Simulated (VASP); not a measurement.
Output of a VASP run:

**OSZICAR**
```
...
DAV:   3    -0.475917951949E+02    0.36197E-03   -0.70732E-04  4722   0.414E-01    0.540E-02
DAV:   4    -0.475917886825E+02    0.65124E-05   -0.25907E-04  4164   0.888E-02    0.308E-02
DAV:   5    -0.475917827507E+02    0.59317E-05   -0.11507E-05  5048   0.351E-02    0.130E-02
DAV:   6    -0.475917820826E+02    0.66818E-06   -0.83574E-06  4204   0.181E-02
   5 F= -.47591782E+02 E0= -.47572176E+02  d E =-.117623E+00  mag=     5.9108
       N       E                     dE             d eps       ncg     rms          rms(c)
DAV:   1    -0.475962005468E+02   -0.44178E-02   -0.44530E-01  4084   0.451E+00    0.612E-01
DAV:   2    -0.475956457698E+02    0.55478E-03   -0.29583E-02  4244   0.220E+00    0.736E-01
DAV:   3    -0.475931039332E+02    0.25418E-02   -0.55164E-03  4560   0.115E+00    0.197E-01
DAV:   4    -0.475927075274E+02    0.39641E-03   -0.22367E-03  4354   0.290E-01    0.932E-02
DAV:   5    -0.475926654935E+02    0.42034E-04   -0.21154E-04  4822   0.142E-01    0.486E-02
DAV:   6    -0.475926611035E+02    0.43900E-05   -0.72558E-05  4208   0.734E-02    0.217E-02
DAV:   7    -0.475926603537E+02    0.74975E-06   -0.49869E-06  4292   0.158E-02
   6 F= -.47592660E+02 E0= -.47573269E+02  d E =-.878271E-03  mag=     5.9116
       N       E                     dE             d eps       ncg     rms          rms(c)
DAV:   1    -0.475927867886E+02   -0.12569E-03   -0.11188E-02  4086   0.714E-01    0.971E-02
DAV:   2    -0.475927671313E+02    0.19657E-04   -0.72537E-04  4236   0.342E-01    0.114E-01
DAV:   3    -0.475927062660E+02    0.60865E-04   -0.13832E-04  4592   0.180E-01    0.319E-02
DAV:   4    -0.475926958876E+02    0.10378E-04   -0.55525E-05  4372   0.476E-02    0.141E-02
DAV:   5    -0.475926951876E+02    0.70003E-06   -0.51144E-06  4202   0.204E-02
   7 F= -.47592695E+02 E0= -.47573281E+02  d E =-.913105E-03  mag=     5.9115
       N       E                     dE             d eps       ncg     rms          rms(c)
DAV:   1    -0.475957177800E+02   -0.30219E-02   -0.53720E-02  4222   0.254E+00    0.584E-01
DAV:   2    -0.475953605515E+02    0.35723E-03   -0.18957E-02  4198   0.203E+00    0.701E-01
DAV:   3    -0.475926643195E+02    0.26962E-02   -0.50081E-03  4660   0.111E+00    0.140E-01
DAV:   4    -0.475926252267E+02    0.39093E-04   -0.18749E-03  4160   0.227E-01    0.870E-02
DAV:   5    -0.475925737338E+02    0.51493E-04   -0.92561E-05  5028   0.106E-01    0.349E-02
DAV:   6    -0.475925674777E+02    0.62561E-05   -0.69188E-05  4248   0.495E-02    0.147E-02
DAV:   7    -0.475925659113E+02    0.15663E-05   -0.37964E-06  4000   0.116E-02    0.299E-03
DAV:   8    -0.475925660174E+02   -0.10612E-06   -0.34425E-07  2058   0.384E-03
   8 F= -.47592566E+02 E0= -.47573285E+02  d E =0.129170E-03  mag=     5.9149
       N       E                     dE             d eps       ncg     rms          rms(c)
DAV:   1    -0.475942650020E+02   -0.16991E-02   -0.26637E-02  4222   0.179E+00    0.408E-01
DAV:   2    -0.475940281365E+02    0.23687E-03   -0.89496E-03  4198   0.139E+00    0.483E-01
DAV:   3    -0.475927691534E+02    0.12590E-02   -0.24915E-03  4700   0.775E-01    0.100E-01
DAV:   4    -0.475927444641E+02    0.24689E-04   -0.89411E-04  4158   0.166E-01    0.567E-02
DAV:   5    -0.475927244911E+02    0.19973E-04   -0.38994E-05  5098   0.636E-02    0.241E-02
DAV:   6    -0.475927220546E+02    0.24365E-05   -0.27648E-05  4248   0.334E-02    0.103E-02
DAV:   7    -0.475927214631E+02    0.59156E-06   -0.12646E-06  2508   0.770E-03
   9 F= -.47592721E+02 E0= -.47573345E+02  d E =-.262755E-04  mag=     5.9125
```

**OUTCAR**
```
------------------------ aborting loop because EDIFF is reached ----------------------------------------
  FORCE on cell =-STRESS in cart. coord.  units (eV):
  Direction    XX          YY          ZZ          XY          YZ          ZX
  --------------------------------------------------------------------------------------
  Total       -0.0040548     -0.0040548     -0.0192852     -0.0000000      0.0000000      0.0000000
  in kB       -0.1185081     -0.1185081     -0.5636374     -0.0000000      0.0000000      0.0000000
  external PRESSURE =      -0.2668845 kB  Pullay stress =       0.0000000 kB
  volume of cell :       54.82
      direct lattice vectors                 reciprocal lattice vectors
     4.382039348 -0.000000000  0.000000000     0.228204249  0.000000000  0.000000000
    -0.000000000  4.382039348  0.000000000     0.000000000  0.228204249  0.000000000
     0.000000000  0.000000000  2.854839000     0.000000000  0.000000000  0.350282450
 POSITION                                       TOTAL-FORCE (eV/Angst)
 -----------------------------------------------------------------------------------
      0.00000      0.00000      0.00000         0.000000     -0.000000     -0.000000
      2.19102      2.19102      1.42742         0.000000     -0.000000     -0.000000
      1.33417      1.33417      0.00000        -0.003128     -0.003128      0.000000
      3.04787      3.04787      0.00000         0.003128      0.003128     -0.000000
      0.85685      3.52519      1.42742         0.003128     -0.003128     -0.000000
      3.52519      0.85685      1.42742        -0.003128      0.003128     -0.000000
 -----------------------------------------------------------------------------------
    total drift:                                0.000000      0.000000      0.000000
  FREE ENERGIE OF THE ION-ELECTRON SYSTEM (eV)
  ---------------------------------------------------
  free  energy   TOTEN  =       -47.5927214631 eV

  energy  without entropy=      -47.5539694842  energy(sigma->0) =      -47.57334547

 total charge

# of ion       s       p       d       tot
------------------------------------------
    1        0.360   6.481   4.914  11.755
    2        0.360   6.481   4.914  11.755
    3        1.600   3.491   0.000   5.091
    4        1.600   3.491   0.000   5.091
    5        1.600   3.491   0.000   5.091
    6        1.600   3.491   0.000   5.091
--------------------------------------------------
tot          7.121  26.926   9.829  43.876

 magnetization (x)

# of ion       s       p       d       tot
------------------------------------------
    1        0.017   0.029   2.613   2.659
    2        0.017   0.029   2.613   2.659
    3        0.001   0.095   0.000   0.096
    4        0.001   0.095   0.000   0.096
    5        0.001   0.095   0.000   0.096
    6        0.001   0.095   0.000   0.096
--------------------------------------------------
tot          0.039   0.438   5.225   5.701

 reached required accuracy - stopping structural energy minimisation
```
(Selected blocks of OUTCAR.)

File POSCAR:
```
MnO2
1
    4.3163720000     0.0000000000     0.0000000000
    0.0000000000     4.3163720000     0.0000000000
    0.0000000000     0.0000000000     2.8123190000
Mn O
2 4
Direct
  0.0000000000   0.0000000000   0.0000000000
  0.5000000000   0.5000000000   0.5000000000
  0.3049200000   0.3049200000   0.0000000000
  0.6950800000   0.6950800000   0.0000000000
  0.1950800000   0.8049200000   0.5000000000
  0.8049200000   0.1950800000   0.5000000000
```

Write an INCAR and KPOINTS that could have produced this output.

Several could match; the one computed here: the input of the run itself, PBE GGA, plane waves, VASP's PBE PAW potentials (set 64).

### INCAR
```
# general
SYSTEM   =  MnO2
PREC     =  Accurate
ENCUT    =  400
LREAL    =  .FALSE.
LASPH    =  .TRUE.

# electronic loop
EDIFF    =  1E-6
NELM     =  100
ALGO     =  Normal
LMAXMIX  =  4

# smearing
ISMEAR   =  -1
SIGMA    =  0.1

# functional
GGA      =  PE

# spin
ISPIN    =  2

# ions
IBRION   =  2
NSW      =  50
ISIF     =  3
EDIFFG   =  -0.01

# output
LWAVE    =  .FALSE.
LCHARG   =  .FALSE.
LORBIT   =  11
```

File KPOINTS:
```
Automatic mesh
0
G
 5 5 8
0 0 0
```

POTCAR, in this order: Mn_pv O (PBE.64 set). Program: vasp_std. The INCAR's line for the spin-polarised start is left out here.

At this cut-off the stress carries a Pulay error, which pulls relaxed volumes low. Energy and stress use the plane-wave basis of the starting cell. The run has a spin-polarised start. Other spin orders were not tried in this run.

The structure comes from a computed database's MnO2 entry; how it stands against other phases isn't given here. This run relaxes it. Symmetry was kept, so distortions that lower it aren't found. The run is one of a series of settings (EDIFFG = -0.01, IBRION = 2, ISIF = 3, NSW = 50 against the base run), some of them coarse on purpose.
